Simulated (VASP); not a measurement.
These are PBEsol GGA, VASP's PBE PAW potentials (set 64) (plane waves; VASP) values and carry that method's errors.

VASP ran on this input.

File KPOINTS:
```
k-points along high-symmetry lines
10
Line-mode
Reciprocal
  0.000000   0.000000   0.000000 ! GAMMA
 -0.000000   0.500000   0.000000 ! M

 -0.000000   0.500000   0.000000 ! M
 -0.333333   0.666667   0.000000 ! K

 -0.333333   0.666667   0.000000 ! K
  0.000000   0.000000   0.000000 ! GAMMA

  0.000000   0.000000   0.000000 ! GAMMA
  0.000000   0.000000   0.500000 ! A

  0.000000   0.000000   0.500000 ! A
 -0.000000   0.500000   0.500000 ! L

 -0.000000   0.500000   0.500000 ! L
 -0.333333   0.666667   0.500000 ! H

 -0.333333   0.666667   0.500000 ! H
  0.000000   0.000000   0.500000 ! A

 -0.000000   0.500000   0.500000 ! L
 -0.000000   0.500000   0.000000 ! M

 -0.333333   0.666667   0.500000 ! H
 -0.333333   0.666667   0.000000 ! K
```

### POSCAR
```
Zn
2.6454210
  0.4999999333  -0.8660254463   0.0000000000
  0.4999999333   0.8660254463   0.0000000000
  0.0000000000   0.0000000000   1.7572633852
Zn
2
Cart
  0.4999999333   0.2886757261   0.4393158463
  0.4999999333  -0.2886757261   1.3179475389
```

### INCAR
```
! general
SYSTEM =Zn
PREC   =Accurate
ENCUT  =520
LREAL  =.FALSE.
LASPH  =.TRUE.
ICHARG =11

! electronic loop
EDIFF  =1E-7
NELM   =100
ALGO   =Normal
LMAXMIX=4

! smearing
ISMEAR =0
SIGMA  =0.05

! functional
GGA    =PS

! output
LWAVE  =.FALSE.
LCHARG =.FALSE.
LORBIT =11
```

POTCAR, in this order: Zn (PBE.64 set). Program: vasp_std. Read from the step before: CHGCAR.

Output

File OUTCAR:
```
 ion  position               nearest neighbor table
   1  0.333  0.667  0.250-   2 2.78   2 2.78   2 2.78   2 2.78   2 2.78   2 2.78
   2  0.667  0.333  0.750-   1 2.78   1 2.78   1 2.78   1 2.78   1 2.78   1 2.78
  LATTYP: Found a hexagonal cell.
 ALAT       =     2.6454210091
 C/A-ratio  =     1.7572633791
 Subroutine PRICEL returns:
 Original cell was already a primitive cell.
 Subroutine GETGRP returns: Found 24 space group operations
The static configuration has the point symmetry D_3d.
 The point group associated with its full space group is D_6h.
The dynamic configuration has the point symmetry D_3d.
 Subroutine INISYM returns: Found 24 space group operations
   k-points           NKPTS =     90   k-points in BZ     NKDIM =     90   number of bands    NBANDS=     16
   number of dos      NEDOS =    301   number of ions     NIONS =      2
   total plane-waves  NPLWV =  14400
   dimension x,y,z NGX =    20 NGY =   20 NGZ =   36
   dimension x,y,z NGXF=    40 NGYF=   40 NGZF=   72
   ions per type =               2
   PREC   = accura    normal or accurate (medium, high low for compatibility)
   ISTART =      0    job   : 0-new  1-cont  2-samecut
   ICHARG =     11    charge: 1-file 2-atom 10-const
   ISPIN  =      1    spin polarized calculation?
   LNONCOLLINEAR =      F non collinear calculations
   LSORBIT =      F    spin-orbit coupling
   INIWAV =      1    electr: 0-lowe 1-rand  2-diag
   ENCUT  =  520.0 eV  38.22 Ry    6.18 a.u.   4.92  4.92  8.64*2*pi/ulx,y,z
   NELM   =    100;   NELMIN=  2; NELMDL= -5     # of ELM steps
   EDIFF  = 0.1E-06   stopping-criterion for ELM
   LREAL  =      F    real-space projection
   NLSPLINE    = F    spline interpolate recip. space projectors
   LMAXMIX     =    4 max onsite mixed and CHGCAR
   VOSKOWN=      0    Vosko Wilk Nusair interpolation
   EDIFFG = 0.1E-05   stopping-criterion for IOM
   NSW    =      0    number of steps for IOM
   NBLOCK =      1;   KBLOCK =      1    inner block; outer block
   IBRION =     -1    ionic relax: 0-MD 1-quasi-New 2-CG
   NFREE  =      0    steps in history (QN), initial steepest desc. (CG)
   ISIF   =      2    stress and relaxation
   ISYM   =      2    0-nonsym 1-usesym 2-fastsym
   TEIN   =    0.0    initial temperature
   TEBEG  =    0.0;   TEEND  =   0.0 temperature during run
   SMASS  =  -3.00    Nose mass-parameter (am)
   PSTRESS=    0.0 pullay stress
   NELECT =      24.0000    total number of electrons
   EFERMI =   0.00;   METHOD = LEGACY
   ISMEAR =     0;   SIGMA  =   0.05  broadening in eV -4-tet -1-fermi 0-gaus
   IALGO  =     38    algorithm
   LDIAG  =      T    sub-space diagonalisation (order eigenvalues)
   IMIX   =      4    mixing-type and parameters
     AMIX     =   0.40;   BMIX     =  1.00
     AMIX_MAG =   1.60;   BMIX_MAG =  1.00
     AMIN     =   0.10
   GGA     = PS    functional components
   VOSKOWN =     0    Vosko Wilk Nusair interpolation
   LHFCALC =     F    Hartree Fock is set to
   LHFONE  =     F    Hartree Fock one center treatment
   AEXX    =    0.0000 exact exchange contribution
   IVDW    =     0    specifies the selected vdW correction
   LEPSILON=     F    determine dielectric tensor
   LRPA    =     F    only Hartree local field effects (RPA)
  energy-cutoff  :      520.00
  volume of cell :       28.17
      direct lattice vectors                 reciprocal lattice vectors
     1.322710323 -2.291001902  0.000000000     0.378011717 -0.218245127  0.000000000
     1.322710323  2.291001902  0.000000000     0.378011717  0.218245127  0.000000000
     0.000000000  0.000000000  4.648701462     0.000000000  0.000000000  0.215113835
 k-point     1 :   0.0000 0.0000 0.0000  plane waves:     737
 k-point     2 :   0.0000 0.0556 0.0000  plane waves:     739
 k-point     3 :   0.0000 0.1111 0.0000  plane waves:     739
 k-point     4 :   0.0000 0.1667 0.0000  plane waves:     755
 k-point     5 :   0.0000 0.2222 0.0000  plane waves:     759
 k-point     6 :   0.0000 0.2778 0.0000  plane waves:     754
 k-point     7 :   0.0000 0.3333 0.0000  plane waves:     756
 k-point     8 :   0.0000 0.3889 0.0000  plane waves:     758
...
```

OSZICAR:
```
       N       E                     dE             d eps       ncg     rms          rms(c)
DAV:   1     0.937193650502E+02    0.93719E+02   -0.13097E+04  2952   0.245E+03
DAV:   2     0.474279128724E+00   -0.93245E+02   -0.91701E+02  2976   0.301E+02
DAV:   3    -0.211605242700E+01   -0.25903E+01   -0.25821E+01  3576   0.604E+01
DAV:   4    -0.212322815874E+01   -0.71757E-02   -0.71755E-02  3552   0.321E+00
DAV:   5    -0.212323845877E+01   -0.10300E-04   -0.10300E-04  3328   0.995E-02
DAV:   6    -0.212323849118E+01   -0.32409E-07   -0.32440E-07  3496   0.514E-03
   1 F= -.21232385E+01 E0= -.21229128E+01  d E =-.651477E-03
```

File OUTCAR:
```
 val. band max:        3.4301499395   @ k =  -0.3333   0.6667   0.2222

 cond. band min:       3.4879357325   @ k =  -0.3333   0.6667   0.1667



 k-point     1 :       0.0000    0.0000    0.0000
  band No.  band energies     occupation
      1      -7.5304      2.00000
      2      -5.3353      2.00000
      3      -4.5113      2.00000
      4      -4.3275      2.00000
      5      -4.3275      2.00000
      6      -4.2520      2.00000
      7      -4.2520      2.00000
      8      -3.9742      2.00000
      9      -3.9742      2.00000
     10      -3.6636      2.00000
     11      -3.6636      2.00000
     12      -0.2547      2.00000
     13       1.2103      2.00000
     14      19.8405      0.00000
     15      20.7566      0.00000
     16      20.7571      0.00000

 k-point     2 :       0.0000    0.0556    0.0000
  band No.  band energies     occupation
      1      -7.4379      2.00000
      2      -5.2961      2.00000
      3      -4.5064      2.00000
      4      -4.3327      2.00000
      5      -4.3047      2.00000
      6      -4.2620      2.00000
      7      -4.2308      2.00000
      8      -3.9939      2.00000
      9      -3.9847      2.00000
     10      -3.7254      2.00000
     11      -3.6610      2.00000
     12      -0.0952      2.00000
     13       1.2578      2.00000
     14      19.0223      0.00000
     15      19.8400      0.00000
     16      19.9392      0.00000

 k-point     3 :       0.0000    0.1111    0.0000
  band No.  band energies     occupation
      1      -7.1637      2.00000
      2      -5.1889      2.00000
      3      -4.5034      2.00000
      4      -4.3388      2.00000
      5      -4.2795      2.00000
      6      -4.2384      2.00000
      7      -4.1693      2.00000
      8      -4.0658      2.00000
      9      -4.0135      2.00000
     10      -3.8626      2.00000
     11      -3.6548      2.00000
     12       0.3492      2.00000
     13       1.4064      2.00000
     14      16.3620      0.00000
...
```

The density is held fixed in this step, so its total energy and stress have no physical meaning. Zn is a metal: the space between the printed valence band maximum and conduction band minimum is no gap, but comes from the spacing of the k-points on the path, where bands cross the Fermi level. The occupations are also set from the path's points alone, not from a full mesh.

The compound is Zn in the hcp structure. It was relaxed first, which changed the volume by -7 %.
